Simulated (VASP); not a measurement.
TiO$_{2}$ (rutile) is relaxed at rising pressure, each step from the one before. Symmetry mostly holds the structure type, and other phases were not tried. The k-mesh is the same at every pressure.

Given:

```xyz
6
Lattice="4.6435 0.0000 0.0000 0.0000 4.6435 0.0000 0.0000 0.0000 2.9672" Properties=species:S:1:pos:R:3 pbc="T T T"
Ti     0.0000     0.0000     0.0000
Ti     2.3217     2.3217     1.4836
O      1.4162     1.4162     0.0000
O      3.7379     0.9056     1.4836
O      0.9056     3.7379     1.4836
O      3.2273     3.2273     0.0000
```

Method: PBE GGA, VASP's PBE PAW potentials (set 64) (plane waves; VASP). Run with 620 eV cut-off, 5×5×8 Γ-centred mesh, Gaussian smearing of 0.050 eV, potentials Ti_sv O.

| P (GPa) | V (Å³/atom) | H − H(0) (eV/atom) | space group | gap on the mesh (eV) | k-mesh |
|---|---|---|---|---|---|
| 0 | 10.66 | 0.000 | P4_2/mnm | 1.83 | 5×5×8 |
| 5 | 10.42 | 0.330 | P4_2/mnm | 1.84 | 5×5×8 |
| 10 | (withheld) | (withheld) | P4_2/mnm | 1.86 | 5×5×8 |
| 20 | 9.84 | 1.279 | P4_2/mnm | 1.90 | 5×5×8 |
| 30 | (withheld) | (withheld) | P4_2/mnm | 1.95 | 5×5×8 |
| 45 | 9.15 | 2.760 | P4_2/mnm | 2.04 | 5×5×8 |

### Question
Complete the blanks.

### Answer

- 30, V (Å³/atom): 9.54
- 30, H − H(0) (eV/atom): 1.884
- 10, V (Å³/atom): 10.21
- 10, H − H(0) (eV/atom): 0.652

Pressures at which the relaxation failed are left out.

The compound is TiO2 in the rutile structure.
